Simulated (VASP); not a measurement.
OSZICAR of a VASP run on MnAs (NiAs type):

### OSZICAR
```
       N       E                     dE             d eps       ncg     rms          rms(c)
DAV:   1     0.348291505663E+03    0.34829E+03   -0.19438E+04  5832   0.154E+03
DAV:   2    -0.100467284654E+02   -0.35834E+03   -0.34623E+03  5658   0.440E+02
DAV:   3    -0.301661615718E+02   -0.20119E+02   -0.19489E+02  6717   0.111E+02
DAV:   4    -0.305840818054E+02   -0.41792E+00   -0.41595E+00  5969   0.153E+01
DAV:   5    -0.305895268936E+02   -0.54451E-02   -0.54436E-02  6452   0.200E+00    0.196E+01
DAV:   6    -0.310851168316E+02   -0.49559E+00   -0.36397E+01  5889   0.636E+01    0.183E+01
DAV:   7    -0.281038526603E+02    0.29813E+01   -0.14578E+01  5726   0.431E+01    0.553E+00
DAV:   8    -0.281199040317E+02   -0.16051E-01   -0.82199E-01  5751   0.512E+00    0.281E+00
DAV:   9    -0.281023583454E+02    0.17546E-01   -0.10463E-01  5954   0.315E+00    0.773E-01
DAV:  10    -0.281036054150E+02   -0.12471E-02   -0.98184E-03  5780   0.693E-01    0.323E-01
DAV:  11    -0.281036115916E+02   -0.61766E-05   -0.13498E-03  6265   0.330E-01    0.963E-02
DAV:  12    -0.281036188269E+02   -0.72354E-05   -0.19914E-04  6612   0.128E-01    0.298E-02
DAV:  13    -0.281036189732E+02   -0.14629E-06   -0.24534E-05  5727   0.373E-02    0.161E-02
DAV:  14    -0.281036205507E+02   -0.15775E-05   -0.35914E-06  5595   0.159E-02    0.571E-03
DAV:  15    -0.281036201912E+02    0.35955E-06   -0.61597E-07  2881   0.600E-03
   1 F= -.20910058E+02 E0= -.20910517E+02  d E =-.209101E+02  mag=     4.7980
       N       E                     dE             d eps       ncg     rms          rms(c)
DAV:   1    -0.389442684690E+02   -0.10841E+02   -0.15958E+02  5814   0.150E+02    0.353E+01
DAV:   2    -0.347803303959E+02    0.41639E+01   -0.11806E+02  5761   0.119E+02    0.264E+01
DAV:   3    -0.277037903203E+02    0.70765E+01   -0.45914E+01  5732   0.737E+01    0.848E+00
DAV:   4    -0.273296021821E+02    0.37419E+00   -0.33899E+00  5846   0.132E+01    0.430E+00
DAV:   5    -0.272197210352E+02    0.10988E+00   -0.31454E-01  6296   0.532E+00    0.212E+00
DAV:   6    -0.272156398063E+02    0.40812E-02   -0.38997E-02  6065   0.175E+00    0.505E-01
DAV:   7    -0.272161960301E+02   -0.55622E-03   -0.59508E-03  6223   0.552E-01    0.329E-01
DAV:   8    -0.272165200053E+02   -0.32398E-03   -0.78228E-04  6068   0.222E-01    0.122E-01
DAV:   9    -0.272165711735E+02   -0.51168E-04   -0.17451E-04  5748   0.132E-01    0.352E-02
DAV:  10    -0.272165635715E+02    0.76020E-05   -0.15289E-05  6380   0.381E-02    0.189E-02
DAV:  11    -0.272165619039E+02    0.16677E-05   -0.60480E-06  5979   0.178E-02    0.823E-03
DAV:  12    -0.272165612117E+02    0.69222E-06   -0.17955E-06  3738   0.919E-03
   2 F= -.20915684E+02 E0= -.20915219E+02  d E =-.562649E-02  mag=     3.3828
       N       E                     dE             d eps       ncg     rms          rms(c)
DAV:   1    -0.309017917978E+02   -0.36852E+01   -0.38015E+01  5740   0.803E+01    0.175E+01
DAV:   2    -0.320192367393E+02   -0.11174E+01   -0.50257E+01  5853   0.781E+01    0.180E+01
DAV:   3    -0.278133462771E+02    0.42059E+01   -0.11791E+01  5739   0.365E+01    0.316E+00
DAV:   4    -0.277815585025E+02    0.31788E-01   -0.46637E-01  5786   0.466E+00    0.192E+00
DAV:   5    -0.277564149529E+02    0.25144E-01   -0.14048E-01  6303   0.214E+00    0.747E-01
DAV:   6    -0.277569792736E+02   -0.56432E-03   -0.60287E-03  5834   0.643E-01    0.373E-01
DAV:   7    -0.277571243896E+02   -0.14512E-03   -0.69029E-04  6070   0.200E-01    0.164E-01
DAV:   8    -0.277571580965E+02   -0.33707E-04   -0.20321E-04  6363   0.119E-01    0.426E-02
DAV:   9    -0.277571659869E+02   -0.78904E-05   -0.18785E-05  5720   0.327E-02    0.170E-02
DAV:  10    -0.277571677390E+02   -0.17521E-05   -0.43165E-06  5460   0.177E-02    0.708E-03
DAV:  11    -0.277571686603E+02   -0.92129E-06   -0.66951E-07  2836   0.692E-03
   3 F= -.21046139E+02 E0= -.21046617E+02  d E =-.136081E+00  mag=     3.9351
       N       E                     dE             d eps       ncg     rms          rms(c)
DAV:   1    -0.277493122468E+02    0.78555E-02   -0.18663E-02  5776   0.172E+00    0.376E-01
DAV:   2    -0.277493808140E+02   -0.68567E-04   -0.17313E-02  5845   0.153E+00    0.377E-01
DAV:   3    -0.277478736807E+02    0.15071E-02   -0.44382E-03  5829   0.804E-01    0.555E-02
DAV:   4    -0.277478516883E+02    0.21992E-04   -0.17975E-04  5677   0.666E-02    0.373E-02
DAV:   5    -0.277478369232E+02    0.14765E-04   -0.49755E-05  6395   0.652E-02    0.105E-02
DAV:   6    -0.277478367538E+02    0.16940E-06   -0.14817E-06  3875   0.932E-03
   4 F= -.21046231E+02 E0= -.21046652E+02  d E =-.136173E+00  mag=     3.9257
       N       E                     dE             d eps       ncg     rms          rms(c)
DAV:   1    -0.277397223857E+02    0.81145E-02   -0.19449E-02  5776   0.175E+00    0.384E-01
DAV:   2    -0.277397770265E+02   -0.54641E-04   -0.17936E-02  5845   0.156E+00    0.383E-01
DAV:   3    -0.277382279423E+02    0.15491E-02   -0.45726E-03  5829   0.816E-01    0.569E-02
DAV:   4    -0.277382050578E+02    0.22884E-04   -0.18553E-04  5685   0.677E-02    0.380E-02
DAV:   5    -0.277381897516E+02    0.15306E-04   -0.52193E-05  6404   0.667E-02    0.108E-02
DAV:   6    -0.277381895839E+02    0.16768E-06   -0.15441E-06  3950   0.959E-03
   5 F= -.21046187E+02 E0= -.21046549E+02  d E =-.136129E+00  mag=     3.9160
       N       E                     dE             d eps       ncg     rms          rms(c)
DAV:   1    -0.277415069522E+02   -0.33172E-02   -0.17517E-01  5699   0.341E+00    0.648E-01
DAV:   2    -0.277372983584E+02    0.42086E-02   -0.18423E-02  6170   0.156E+00    0.432E-01
DAV:   3    -0.277357355357E+02    0.15628E-02   -0.71509E-03  5901   0.101E+00    0.226E-01
DAV:   4    -0.277351688868E+02    0.56665E-03   -0.12002E-03  6247   0.308E-01    0.631E-02
DAV:   5    -0.277351627425E+02    0.61443E-05   -0.90608E-05  5828   0.794E-02    0.225E-02
DAV:   6    -0.277351540232E+02    0.87193E-05   -0.80103E-06  6260   0.274E-02    0.110E-02
DAV:   7    -0.277351518443E+02    0.21790E-05   -0.14282E-06  4242   0.944E-03    0.549E-03
DAV:   8    -0.277351515793E+02    0.26499E-06   -0.18550E-07  2826   0.396E-03
   6 F= -.21047562E+02 E0= -.21047920E+02  d E =-.137465E-02  mag=     3.9041
       N       E                     dE             d eps       ncg     rms          rms(c)
DAV:   1    -0.277390232704E+02   -0.38714E-02   -0.23686E-01  5699   0.398E+00    0.754E-01
DAV:   2    -0.277333456942E+02    0.56776E-02   -0.25286E-02  6163   0.183E+00    0.504E-01
DAV:   3    -0.277312288024E+02    0.21169E-02   -0.96688E-03  5892   0.118E+00    0.261E-01
DAV:   4    -0.277304792428E+02    0.74956E-03   -0.16013E-03  6247   0.354E-01    0.735E-02
DAV:   5    -0.277304704659E+02    0.87768E-05   -0.12118E-04  5823   0.920E-02    0.261E-02
DAV:   6    -0.277304594624E+02    0.11004E-04   -0.11062E-05  6427   0.321E-02    0.127E-02
DAV:   7    -0.277304570981E+02    0.23643E-05   -0.19149E-06  4513   0.107E-02    0.638E-03
DAV:   8    -0.277304568205E+02    0.27755E-06   -0.20166E-07  2826   0.441E-03
   7 F= -.21048173E+02 E0= -.21048516E+02  d E =-.198641E-02  mag=     3.8914
       N       E                     dE             d eps       ncg     rms          rms(c)
DAV:   1    -0.277300973234E+02    0.35977E-03   -0.13934E-03  5704   0.306E-01    0.575E-02
DAV:   2    -0.277300675657E+02    0.29758E-04   -0.15257E-04  6156   0.143E-01    0.388E-02
DAV:   3    -0.277300532002E+02    0.14365E-04   -0.57392E-05  5899   0.909E-02    0.198E-02
DAV:   4    -0.277300479907E+02    0.52095E-05   -0.91867E-06  6176   0.266E-02    0.570E-03
DAV:   5    -0.277300479446E+02    0.46163E-07   -0.62968E-07  2821   0.709E-03
   8 F= -.21048178E+02 E0= -.21048519E+02  d E =-.199150E-02  mag=     3.8905
       N       E                     dE             d eps       ncg     rms          rms(c)
DAV:   1    -0.277684024893E+02   -0.38354E-01   -0.15015E-01  5768   0.488E+00    0.106E+00
DAV:   2    -0.277685326594E+02   -0.13017E-03   -0.13822E-01  5845   0.434E+00    0.106E+00
DAV:   3    -0.277568151954E+02    0.11717E-01   -0.34698E-02  5827   0.224E+00    0.153E-01
DAV:   4    -0.277566527866E+02    0.16241E-03   -0.13609E-03  5686   0.184E-01    0.104E-01
DAV:   5    -0.277565559327E+02    0.96854E-04   -0.36554E-04  6378   0.180E-01    0.282E-02
DAV:   6    -0.277565555242E+02    0.40845E-06   -0.11353E-05  5687   0.254E-02    0.172E-02
DAV:   7    -0.277565574940E+02   -0.19698E-05   -0.32609E-06  5522   0.154E-02    0.556E-03
DAV:   8    -0.277565578134E+02   -0.31934E-06   -0.16370E-07  2833   0.356E-03
   9 F= -.21048015E+02 E0= -.21048474E+02  d E =0.163215E-03  mag=     3.9164
       N       E                     dE             d eps       ncg     rms          rms(c)
DAV:   1    -0.277443186733E+02    0.12239E-01   -0.65157E-02  5776   0.321E+00    0.701E-01
DAV:   2    -0.277443745916E+02   -0.55918E-04   -0.59602E-02  5836   0.284E+00    0.693E-01
DAV:   3    -0.277393165244E+02    0.50581E-02   -0.15093E-02  5820   0.148E+00    0.104E-01
DAV:   4    -0.277392439115E+02    0.72613E-04   -0.61398E-04  5686   0.123E-01    0.694E-02
DAV:   5    -0.277391946276E+02    0.49284E-04   -0.17605E-04  6373   0.123E-01    0.197E-02
DAV:   6    -0.277391941812E+02    0.44640E-06   -0.55085E-06  5689   0.177E-02
  10 F= -.21048245E+02 E0= -.21048626E+02  d E =-.668667E-04  mag=     3.8996
```

Which electronic solver shows in the log?

It is blocked Davidson (ALGO = Normal, or the opening steps of other solvers). The INCAR had ALGO = Normal.

How was spin treated?

Collinear spin (ISPIN = 2): the summary line carries one mag value, 3.90 μB in the cell.

Can the final energy be trusted as converged?

Self-consistency was reached. It stopped with EDIFF = 1E-6, NELM = 100, NSW = 40 and EDIFFG = -0.02 after 10 ionic steps (PBE GGA, plane waves, VASP's PBE PAW potentials (set 64)). Energy and stress use the plane-wave basis of the starting cell.

The compound is MnAs in the NiAs type structure. This run relaxes it under an external pressure of 20 GPa. Symmetry was kept, so distortions that lower it aren't found.
